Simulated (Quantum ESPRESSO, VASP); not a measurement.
An input for Quantum ESPRESSO (PBEsol, spin-orbit coupling, PseudoDojo fully relativistic norm-conserving (PBESOL) pseudopotentials):

```
&CONTROL
 calculation = 'scf',
 prefix = 'pwscf',
 outdir = './out',
 pseudo_dir = './',
 tprnfor = .true.,
 tstress = .true.,
/
&SYSTEM
 ibrav = 0,
 nat = 5,
 ntyp = 3,
 ecutwfc = 80,
 occupations = 'fixed',
 nbnd = 52,
 noncolin = .true.,
 lspinorb = .true.,
/
&ELECTRONS
 conv_thr = 1.0d-9,
/
ATOMIC_SPECIES
Cs   132.9055  Cs.upf
Ge    72.6300  Ge.upf
I    126.9045  I.upf
ATOMIC_POSITIONS {angstrom}
Cs    7.73283294   -0.00720224    3.61046533
Ge    3.19254297    0.00254718    0.81748498
I     3.40862043    0.00477333    3.54132728
I     5.73509136   -2.17209282    0.57355579
I     5.77756653    2.17197455    0.56296906
K_POINTS {automatic}
2 2 2  0 0 0
CELL_PARAMETERS {angstrom}
   4.35336500    -4.22418500     0.00000000
   4.35336500     4.22418500     0.00000000
  -0.32426500     0.00000000     6.11949500
```

Question: Translate it to VASP.

Answer: One set of files that does it:

### INCAR
```
! general
SYSTEM         =  CsGeI3
PREC           =  Accurate
ENCUT          =  300
LREAL          =  .FALSE.
LASPH          =  .TRUE.

! electronic loop
EDIFF          =  1E-6
NELM           =  100
ALGO           =  Normal
LMAXMIX        =  4

! smearing
ISMEAR         =  0
SIGMA          =  0.01

! functional
GGA            =  PS
GGA_COMPAT     =  .FALSE.

! spin
MAGMOM         =  15*0.0
LSORBIT        =  .TRUE.
LNONCOLLINEAR  =  .TRUE.

! ions
ISIF           =  2

! output
LWAVE          =  .FALSE.
LCHARG         =  .FALSE.
LORBIT         =  11
```

**KPOINTS**
```
Automatic mesh
0
Gamma
2 2 2
0 0 0
```

**POSCAR**
```
CsGeI3
1
    4.3533650000    -4.2241850000     0.0000000000
    4.3533650000     4.2241850000     0.0000000000
   -0.3242650000     0.0000000000     6.1194950000
Cs Ge I
1 1 3
Direct
  0.9109700000   0.9092650000   0.5899940000
  0.3713490000   0.3719520000   0.1335870000
  0.4124800000   0.4136100000   0.5786960000
  0.9192890000   0.4050850000   0.0937260000
  0.4099130000   0.9240890000   0.0919960000
```

POTCAR, in this order: Cs_sv Ge_d I (PBE.64 set). Program: vasp_ncl.

Both are inputs of real runs that ended normally. What can't carry over is the choice of potentials or basis and its cut-off, and each code's defaults.

Fixed occupations appear in VASP as a very narrow Gaussian smearing.

The structure comes from a computed database's CsGeI3 entry; how it stands against other phases isn't given here. The cell was not relaxed at this level, atoms are displaced from their ideal sites, and it may have been scaled.
